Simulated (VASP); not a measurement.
Calculation: PBE GGA, VASP's PBE PAW potentials (set 64) (plane waves; VASP).

A VASP calculation is set up with these files.

INCAR:
```
! general
SYSTEM =Ga36HN36
PREC   =Normal
ENCUT  =400
LREAL  =Auto   ! projection in real space or not
LASPH  =T   ! aspherical one-centre terms
ISYM   =0
NELECT =287.0

! electronic loop
EDIFF  =1E-5
NELM   =100   ! most electronic steps
NELMIN =4
ALGO   =Fast
LMAXMIX=4   ! l cut-off of mixed one-centre charges

! smearing
ISMEAR =0   ! Gaussian
SIGMA  =0.05   ! width (eV)

! functional
GGA    =PE   ! PBE

! spin
ISPIN  =2
MAGMOM =73*0.0137
NUPDOWN=1

! ions
IBRION =2
NSW    =120   ! most ionic steps
ISIF   =2   ! forces and stress, cell fixed
EDIFFG =-0.03   ! ionic stop

! output
LWAVE  =F
LCHARG =F
LORBIT =10
```

KPOINTS:
```
Automatic mesh
0
Gamma
1 1 1
0 0 0
```

**POSCAR**
```
Ga36HN36
1
    4.8683178927    -8.4321738171     0.0000000000
    4.8683178927     8.4321738171     0.0000000000
    0.0000000000     0.0000000000    10.5562839806
Ga N H
36 36 1
Direct
  0.2245079803   0.1108535831   0.2481414223
  0.1146746887   0.2242114666   0.0009669791
  0.2255494182   0.0989895312   0.7565068965
  0.1076074714   0.2206048369   0.4856362706
  0.2243311228   0.4471822208   0.2480620664
  0.1105437059   0.5575447666   0.0013991487
  0.2256221623   0.4601428144   0.7566075079
  0.1114178713   0.5564378231   0.4986664006
  0.2243383604   0.7790375164   0.2501994240
  0.1106086148   0.8867381901   0.0014770508
  0.2245296621   0.7791389510   0.7496745135
  0.1113429652   0.8886080763   0.4987526855
  0.5575692827   0.1117852899   0.2495783281
  0.4471127310   0.2230250436   0.0004765010
  0.5585233900   0.1122177984   0.7495089348
  0.4446320202   0.2217196568   0.4990806136
  0.5566466988   0.4451004997   0.2500777071
  0.4471111358   0.5577048556   0.0005183045
  0.5557284565   0.4446710360   0.7506530647
  0.4446054072   0.5565239282   0.4988660340
  0.5575567087   0.7793745768   0.2496264255
  0.4456098872   0.8896206913   0.9994497929
  0.5584457689   0.7796988407   0.7493903630
  0.4454709499   0.8895574084   0.4995988258
  0.8897206075   0.1116576034   0.2471411046
  0.7795087528   0.2238702708   0.9993395761
  0.8821666739   0.1078410191   0.7519913351
  0.7781697057   0.2233078798   0.4982202689
  0.8895599431   0.4454088718   0.2497108215
  0.7774395652   0.5554278738   0.9998988708
  0.8891170835   0.4465480471   0.7499794192
  0.7775293042   0.5555269553   0.4995236880
  0.8895015117   0.7779490282   0.2495893368
  0.7795809592   0.8891846279   0.9992332241
  0.8892182548   0.7760953456   0.7499470942
  0.7782193238   0.8884223710   0.4982651085
  0.2224598506   0.1106808702   0.4364332624
  0.1132300270   0.2234596390   0.1885159140
  0.2232857142   0.1101439069   0.9410258186
  0.1329437919   0.2334042313   0.6803703140
  0.2224831652   0.4454156334   0.4363914407
  0.1115106044   0.5569290320   0.1884946696
  0.2232846683   0.4468491602   0.9410130192
  0.1101452523   0.5580931712   0.6870518890
  0.2236780829   0.7786542634   0.4380081252
  0.1114898559   0.8882794295   0.1885062302
  0.2236031782   0.7786328121   0.9376306824
  0.1102082939   0.8858375729   0.6871080923
  0.5564018105   0.1117524830   0.4377827088
  0.4464673469   0.2228937526   0.1879524574
  0.5578525974   0.1120221875   0.9372139679
  0.4441430695   0.2210097707   0.6884527424
  0.5550888471   0.4443278277   0.4383670968
  0.4463528151   0.5571290139   0.1880041219
  0.5552997673   0.4444732370   0.9379693745
  0.4440915183   0.5566534229   0.6883565190
  0.5563919334   0.7782336921   0.4377812532
  0.4458458774   0.8897124585   0.1875879227
  0.5578127138   0.7793786426   0.9371553700
  0.4468996367   0.8902419050   0.6878487986
  0.8860610093   0.1097924188   0.4355173680
  0.7792538097   0.2231406083   0.1868800140
  0.8936603814   0.1136340633   0.9364612908
  0.7827489515   0.2241770897   0.6869088632
  0.8893274352   0.4451283410   0.4376862267
  0.7779800968   0.5558511392   0.1876603497
  0.8894903609   0.4453953423   0.9376343526
  0.7762863360   0.5549580916   0.6876147340
  0.8892665308   0.7777614914   0.4376488227
  0.7791498750   0.8898303922   0.1867663759
  0.8895355913   0.7776010254   0.9376318410
  0.7827592389   0.8921461883   0.6869509996
  0.2510698191   0.2924643975   0.6532968620
```

POTCAR, in this order: Ga N H (PBE.64 set). Program: vasp_gam.

The resulting files:

**OSZICAR**
```
       N       E                     dE             d eps       ncg     rms          rms(c)
DAV:   1     0.198626662085E+04    0.19863E+04   -0.12908E+05   744   0.120E+03
DAV:   2    -0.284394664584E+03   -0.22707E+04   -0.21561E+04   936   0.289E+02
DAV:   3    -0.505957675005E+03   -0.22156E+03   -0.21847E+03   880   0.961E+01
DAV:   4    -0.512743866103E+03   -0.67862E+01   -0.67362E+01   960   0.172E+01
DAV:   5    -0.512920692714E+03   -0.17683E+00   -0.17652E+00   920   0.257E+00    0.531E+01
RMM:   6    -0.439334773124E+03    0.73586E+02   -0.30427E+02   736   0.291E+01    0.215E+01
RMM:   7    -0.442720339331E+03   -0.33856E+01   -0.61453E+01   736   0.134E+01    0.125E+01
RMM:   8    -0.441835773717E+03    0.88457E+00   -0.43264E+00   736   0.442E+00    0.291E+00
RMM:   9    -0.441884964407E+03   -0.49191E-01   -0.77001E-01   750   0.169E+00    0.140E+00
RMM:  10    -0.441886879461E+03   -0.19151E-02   -0.35006E-01   818   0.862E-01    0.758E-01
RMM:  11    -0.441894589201E+03   -0.77097E-02   -0.53396E-02   813   0.374E-01    0.387E-01
RMM:  12    -0.441897733308E+03   -0.31441E-02   -0.88110E-03   736   0.215E-01    0.134E-01
RMM:  13    -0.441897765503E+03   -0.32195E-04   -0.27869E-03   766   0.906E-02    0.410E-02
RMM:  14    -0.441897826169E+03   -0.60666E-04   -0.92219E-04   784   0.515E-02    0.251E-02
RMM:  15    -0.441897840214E+03   -0.14045E-04   -0.15192E-04   730   0.234E-02    0.107E-02
RMM:  16    -0.441897845880E+03   -0.56665E-05   -0.51573E-05   610   0.130E-02
   1 F= -.44189785E+03 E0= -.44188343E+03  d E =-.441898E+03  mag=     1.0000
       N       E                     dE             d eps       ncg     rms          rms(c)
DAV:   1    -0.441898001937E+03   -0.16172E-03   -0.12867E-01   816   0.876E-01    0.850E-02
RMM:   2    -0.441898248418E+03   -0.24648E-03   -0.34761E-03   736   0.115E-01    0.446E-02
RMM:   3    -0.441898259864E+03   -0.11446E-04   -0.49719E-04   807   0.427E-02    0.280E-02
RMM:   4    -0.441898251881E+03    0.79839E-05   -0.79994E-05   653   0.182E-02
   2 F= -.44189825E+03 E0= -.44188385E+03  d E =-.406000E-03  mag=     1.0000
       N       E                     dE             d eps       ncg     rms          rms(c)
DAV:   1    -0.441898339055E+03   -0.79191E-04   -0.11619E-02   864   0.264E-01    0.250E-02
RMM:   2    -0.441898360762E+03   -0.21707E-04   -0.30997E-04   734   0.341E-02    0.126E-02
RMM:   3    -0.441898360391E+03    0.37103E-06   -0.36294E-05   506   0.119E-02    0.750E-03
RMM:   4    -0.441898359748E+03    0.64247E-06   -0.68912E-06   450   0.529E-03
   3 F= -.44189836E+03 E0= -.44188395E+03  d E =-.513868E-03  mag=     1.0000
       N       E                     dE             d eps       ncg     rms          rms(c)
DAV:   1    -0.441898638722E+03   -0.27833E-03   -0.74434E-02   784   0.687E-01    0.557E-02
RMM:   2    -0.441898755581E+03   -0.11686E-03   -0.15282E-03   736   0.822E-02    0.291E-02
RMM:   3    -0.441898766066E+03   -0.10485E-04   -0.23535E-04   780   0.308E-02    0.190E-02
RMM:   4    -0.441898762037E+03    0.40290E-05   -0.33423E-05   496   0.128E-02
   4 F= -.44189876E+03 E0= -.44188437E+03  d E =-.402289E-03  mag=     1.0000
       N       E                     dE             d eps       ncg     rms          rms(c)
DAV:   1    -0.441898762389E+03    0.36767E-05   -0.11283E-05   600   0.799E-03    0.297E-03
RMM:   2    -0.441898762503E+03   -0.11345E-06   -0.22687E-06   402   0.343E-03    0.155E-03
RMM:   3    -0.441898762535E+03   -0.32716E-07   -0.41243E-07   184   0.158E-03    0.954E-04
RMM:   4    -0.441898762542E+03   -0.63919E-08   -0.10701E-07   132   0.134E-03
   5 F= -.44189876E+03 E0= -.44188437E+03  d E =-.402794E-03  mag=     1.0000
       N       E                     dE             d eps       ncg     rms          rms(c)
DAV:   1    -0.441899106486E+03   -0.34395E-03   -0.65518E-02   768   0.652E-01    0.446E-02
RMM:   2    -0.441899191194E+03   -0.84708E-04   -0.10373E-03   736   0.711E-02    0.205E-02
RMM:   3    -0.441899202624E+03   -0.11430E-04   -0.17428E-04   747   0.271E-02    0.144E-02
RMM:   4    -0.441899199660E+03    0.29640E-05   -0.24185E-05   471   0.112E-02
   6 F= -.44189920E+03 E0= -.44188481E+03  d E =-.437118E-03  mag=     1.0000
       N       E                     dE             d eps       ncg     rms          rms(c)
DAV:   1    -0.441899281189E+03   -0.78565E-04   -0.87499E-02   768   0.753E-01    0.522E-02
RMM:   2    -0.441899395881E+03   -0.11469E-03   -0.13950E-03   736   0.826E-02    0.241E-02
RMM:   3    -0.441899412812E+03   -0.16931E-04   -0.24492E-04   798   0.317E-02    0.171E-02
RMM:   4    -0.441899408902E+03    0.39102E-05   -0.32522E-05   521   0.131E-02
   7 F= -.44189941E+03 E0= -.44188503E+03  d E =-.646360E-03  mag=     1.0000
       N       E                     dE             d eps       ncg     rms          rms(c)
DAV:   1    -0.441899687866E+03   -0.27505E-03   -0.56256E-02   800   0.599E-01    0.459E-02
RMM:   2    -0.441899772828E+03   -0.84962E-04   -0.10385E-03   736   0.696E-02    0.219E-02
RMM:   3    -0.441899784696E+03   -0.11867E-04   -0.17526E-04   739   0.265E-02    0.146E-02
RMM:   4    -0.441899782479E+03    0.22162E-05   -0.23168E-05   469   0.109E-02
   8 F= -.44189978E+03 E0= -.44188542E+03  d E =-.373578E-03  mag=     1.0000
       N       E                     dE             d eps       ncg     rms          rms(c)
DAV:   1    -0.441899808677E+03   -0.23981E-04   -0.16983E-02   768   0.329E-01    0.257E-02
RMM:   2    -0.441899834788E+03   -0.26111E-04   -0.31758E-04   736   0.386E-02    0.123E-02
RMM:   3    -0.441899838568E+03   -0.37802E-05   -0.53512E-05   599   0.148E-02    0.826E-03
RMM:   4    -0.441899838037E+03    0.53108E-06   -0.80172E-06   450   0.637E-03
   9 F= -.44189984E+03 E0= -.44188549E+03  d E =-.429135E-03  mag=     1.0000
       N       E                     dE             d eps       ncg     rms          rms(c)
DAV:   1    -0.441899999907E+03   -0.16134E-03   -0.52964E-02   768   0.581E-01    0.454E-02
RMM:   2    -0.441900082174E+03   -0.82267E-04   -0.10136E-03   736   0.691E-02    0.236E-02
RMM:   3    -0.441900091807E+03   -0.96335E-05   -0.16781E-04   728   0.262E-02    0.157E-02
RMM:   4    -0.441900089105E+03    0.27024E-05   -0.23655E-05   473   0.111E-02
  10 F= -.44190009E+03 E0= -.44188576E+03  d E =-.251068E-03  mag=     1.0000
       N       E                     dE             d eps       ncg     rms          rms(c)
DAV:   1    -0.441900089609E+03    0.21985E-05   -0.11059E-04   784   0.262E-02    0.382E-03
RMM:   2    -0.441900089927E+03   -0.31793E-06   -0.39390E-06   412   0.446E-03    0.214E-03
RMM:   3    -0.441900089990E+03   -0.62653E-07   -0.55415E-07   247   0.188E-03    0.135E-03
RMM:   4    -0.441900090000E+03   -0.10023E-07   -0.97136E-08   128   0.138E-03
  11 F= -.44190009E+03 E0= -.44188576E+03  d E =-.251963E-03  mag=     1.0000
       N       E                     dE             d eps       ncg     rms          rms(c)
DAV:   1    -0.441900251857E+03   -0.16187E-03   -0.35466E-02   752   0.476E-01    0.356E-02
RMM:   2    -0.441900304328E+03   -0.52470E-04   -0.63562E-04   736   0.547E-02    0.162E-02
RMM:   3    -0.441900311206E+03   -0.68787E-05   -0.10392E-04   664   0.207E-02    0.113E-02
RMM:   4    -0.441900309395E+03    0.18112E-05   -0.15117E-05   450   0.878E-03
  12 F= -.44190031E+03 E0= -.44188597E+03  d E =-.219396E-03  mag=     1.0000
```

**OUTCAR**
```
------------------------ aborting loop because EDIFF is reached ----------------------------------------
  FORCE on cell =-STRESS in cart. coord.  units (eV):
  Direction    XX          YY          ZZ          XY          YZ          ZX
  --------------------------------------------------------------------------------------
  Total      -23.5629904    -22.0862787    -29.0300803      0.9070025     -0.4961095      0.8351714
  in kB      -43.5593559    -40.8294557    -53.6660065      1.6767161     -0.9171252      1.5439266
  external PRESSURE =     -46.0182727 kB  Pullay stress =       0.0000000 kB
  volume of cell :      866.68
      direct lattice vectors                 reciprocal lattice vectors
     4.868317893 -8.432173817  0.000000000     0.102704879 -0.059296690  0.000000000
     4.868317893  8.432173817  0.000000000     0.102704879  0.059296690  0.000000000
     0.000000000  0.000000000 10.556283981     0.000000000  0.000000000  0.094730305
  FREE ENERGIE OF THE ION-ELECTRON SYSTEM (eV)
  ---------------------------------------------------
  free  energy   TOTEN  =      -441.9003093951 eV

  energy  without entropy=     -441.8716381533  energy(sigma->0) =     -441.88597377

 total charge

# of ion       s       p       d       tot
------------------------------------------
    1        0.983   1.340   0.355   2.678
    2        0.981   1.337   0.357   2.675
    3        0.998   1.336   0.355   2.689
    4        0.992   1.341   0.360   2.693
    5        0.984   1.340   0.355   2.678
    6        0.985   1.345   0.357   2.687
    7        0.998   1.336   0.355   2.689
    8        0.981   1.334   0.354   2.669
    9        0.984   1.341   0.355   2.680
   10        0.985   1.345   0.357   2.687
   11        0.985   1.348   0.359   2.693
   12        0.981   1.334   0.354   2.669
   13        0.983   1.336   0.353   2.672
   14        0.983   1.338   0.355   2.676
   15        0.981   1.329   0.350   2.661
   16        0.982   1.331   0.351   2.664
   17        0.983   1.334   0.352   2.669
   18        0.983   1.338   0.355   2.676
   19        0.982   1.332   0.352   2.666
   20        0.982   1.331   0.351   2.664
   21        0.983   1.336   0.353   2.673
   22        0.982   1.332   0.352   2.666
   23        0.981   1.329   0.350   2.660
   24        0.983   1.337   0.354   2.674
   25        0.985   1.346   0.358   2.689
   26        0.983   1.332   0.352   2.667
   27        0.996   1.234   0.330   2.559
   28        0.983   1.342   0.357   2.683
   29        0.983   1.337   0.354   2.673
   30        0.983   1.338   0.354   2.675
   31        0.983   1.341   0.357   2.680
   32        0.982   1.336   0.354   2.672
   33        0.983   1.337   0.353   2.673
   34        0.983   1.332   0.351   2.666
   35        0.983   1.340   0.357   2.680
   36        0.983   1.342   0.357   2.683
   37        1.230   2.444   0.000   3.674
   38        1.230   2.441   0.000   3.671
   39        1.230   2.449   0.000   3.679
   40        1.236   2.514   0.000   3.750
   41        1.230   2.445   0.000   3.675
   42        1.230   2.446   0.000   3.676
   43        1.230   2.448   0.000   3.678
   44        1.230   2.452   0.000   3.683
   45        1.230   2.445   0.000   3.674
   46        1.230   2.446   0.000   3.676
   47        1.230   2.442   0.000   3.673
   48        1.230   2.452   0.000   3.683
   49        1.230   2.444   0.000   3.674
   50        1.230   2.444   0.000   3.674
   51        1.230   2.442   0.000   3.672
   52        1.231   2.437   0.000   3.668
   53        1.230   2.440   0.000   3.671
   54        1.230   2.444   0.000   3.674
   55        1.230   2.444   0.000   3.675
   56        1.231   2.437   0.000   3.668
   57        1.230   2.444   0.000   3.674
   58        1.231   2.440   0.000   3.671
   59        1.230   2.442   0.000   3.672
   60        1.230   2.443   0.000   3.673
   61        1.230   2.454   0.000   3.683
   62        1.230   2.442   0.000   3.673
   63        1.231   2.438   0.000   3.669
   64        1.231   2.441   0.000   3.672
   65        1.230   2.444   0.000   3.674
   66        1.230   2.442   0.000   3.672
   67        1.230   2.444   0.000   3.674
   68        1.229   2.448   0.000   3.677
   69        1.230   2.444   0.000   3.674
   70        1.230   2.442   0.000   3.673
   71        1.230   2.444   0.000   3.674
   72        1.231   2.441   0.000   3.672
   73        0.618   0.092   0.000   0.710
--------------------------------------------------
tot         80.349 136.179  12.735 229.263

 magnetization (x)

# of ion       s       p       d       tot
------------------------------------------
    1       -0.001  -0.000   0.005   0.003
    2       -0.001  -0.001   0.003   0.001
    3       -0.001  -0.001   0.002   0.001
    4       -0.001   0.000   0.003   0.002
    5       -0.001  -0.000   0.005   0.003
    6       -0.001  -0.001   0.004   0.002
    7       -0.001  -0.001   0.002   0.001
    8       -0.001   0.000   0.004   0.003
...
```
(Selected blocks of OUTCAR.)

File CONTCAR:
```
Ga36HN36
   1.00000000000000
     4.8683178927000004   -8.4321738171000007    0.0000000000000000
     4.8683178927000004    8.4321738171000007    0.0000000000000000
     0.0000000000000000    0.0000000000000000   10.5562839805999999
  Ga              N               H
    36    36     1
Direct
     0.2245188277740731    0.1112027882575779    0.2482306148944819
     0.1143411510921538    0.2239243489777743    0.0007867543012596
     0.2255876566061165    0.0994634137703874    0.7567664285257695
     0.1067272297822558    0.2202992639610636    0.4857086967455646
     0.2244063917196878    0.4470042849917840    0.2481967856106031
     0.1111886435926087    0.5576435770004818    0.0015923257426123
     0.2255100908901494    0.4597649125370519    0.7568490096555137
     0.1110263615546157    0.5560445894571389    0.4989991803653656
     0.2246370671563510    0.7791487883021274    0.2503244489774510
     0.1113596037502898    0.8872200623764400    0.0015861631834897
     0.2246272511770973    0.7790990413732479    0.7498005893493641
     0.1110642669786929    0.8885362725545772    0.4990024584013885
     0.5575227872668600    0.1121389577075128    0.2495002164670290
     0.4474744862347474    0.2232031533944983    0.0003422291179327
     0.5583616963244801    0.1121437406278778    0.7493159011213559
     0.4443392561843337    0.2216221834759150    0.4991892459625794
     0.5567790481882617    0.4452070899505212    0.2501280029432215
     0.4475358915142743    0.5578462056534276    0.0004564303893472
     0.5558506095530220    0.4447411383592375    0.7505951633494788
     0.4442638734269092    0.5562665580171829    0.4990845854073953
     0.5574591849673515    0.7790407148379211    0.2495743562807849
     0.4463213495316223    0.8898733781691960    0.9996382769666085
     0.5583462824734108    0.7796713577101051    0.7492396877152365
     0.4448851845011046    0.8892717178999293    0.4995026747364867
     0.8893629884686678    0.1115389068756241    0.2473345931632427
     0.7797255415156087    0.2241692724002307    0.9992793369651285
     0.8812619014400572    0.1073683881714393    0.7518489186809922
     0.7776520445686009    0.2231934684101001    0.4981129064088136
     0.8899617159297186    0.4456919723458104    0.2496349329021125
     0.7780574060161723    0.5558557200924873    0.9996946442646137
     0.8891275420453908    0.4465735618137216    0.7498978895082985
     0.7772229190241259    0.5553762300094804    0.4994787772383901
     0.8900461782251393    0.7780903893317731    0.2497138810841908
     0.7797516499414058    0.8891568387683334    0.9993622367785912
     0.8892458301317400    0.7761563514925447    0.7499495168437991
     0.7776778169626953    0.8880785315514488    0.4981507802568244
     0.2220677122957408    0.1106319498494042    0.4365798125001360
     0.1127448043892650    0.2232030730174278    0.1884505900041960
     0.2235605405837059    0.1104304714739608    0.9411638023296598
     0.1335253123213035    0.2335898293342751    0.6807919666529523
     0.2220901055552928    0.4451843181931140    0.4365106769869819
     0.1118955257964472    0.5570652605757052    0.1885802340348037
     0.2235592154126082    0.4467567475689251    0.9412594141145719
     0.1102414854165854    0.5579016992648289    0.6873504888016556
     0.2230221772853796    0.7783367671074977    0.4381223349533833
     0.1119677937967904    0.8885903942032873    0.1885941393088150
     0.2242005367187339    0.7788265025052833    0.9377891635013197
     0.1103193310867410    0.8859877881422924    0.6873608721322956
     0.5558409457952115    0.1116199058160619    0.4376566880257197
     0.4463783903154027    0.2230881455528872    0.1878462893513181
     0.5581002606826420    0.1121685497570028    0.9370994024297058
     0.4441624312100393    0.2210080447553720    0.6885671543985701
     0.5548245329800837    0.4442030440448795    0.4383914907714540
     0.4463363894518022    0.5569557049892170    0.1879302093402574
     0.5559547119051930    0.4447839167121983    0.9379855128981369
     0.4439809135541630    0.5565673416256278    0.6884920317826086
     0.5558443388061146    0.7779368695828899    0.4377257459063549
     0.4461897832499934    0.8899342440927739    0.1876695312407470
     0.5581525190556036    0.7794514168043827    0.9370323712263545
     0.4467787246215101    0.8901805229555411    0.6875983453312901
     0.8855932133066343    0.1096075446884333    0.4357081350095031
     0.7793653710702906    0.2233713512006724    0.1868566303181415
     0.8934160681797007    0.1135117568683962    0.9362413106764197
     0.7825581214991095    0.2242000724013945    0.6866954051484394
     0.8890524513188863    0.4449972415567648    0.4376438059338166
     0.7783312271461493    0.5560681123377847    0.1877014727233811
     0.8900455309394002    0.4457332656649088    0.9375594529860414
     0.7763622021147287    0.5549872564240945    0.6874723828743092
     0.8890896032271460    0.7776763967959075    0.4376878918396933
     0.7792910643610974    0.8896496950341731    0.1869257937733528
     0.8902111475254699    0.7780460092187429    0.9376189323062953
     0.7825218621225783    0.8918361204819100    0.6866927605675234
     0.2505739281926587    0.2921034990760329    0.6512141172144927
```

At this cut-off the stress carries a Pulay error, which pulls relaxed volumes low. The cell is charged, with a uniform compensating background. The supercell is sampled at Γ alone, which is coarse: total energies, pressure and levels can be off, energies of defects by several tenths of an eV.

The cell is a supercell with a defect, built from GaN (wurtzite): H_i, charge +2. The hydrogen is bound to a nitrogen as H⁺ and carries no moment. The second missing electron is a hole spread over the nitrogen atoms at the top of the host's valence band, so this is H⁺ with a free hole, not a true +2 state of the defect.
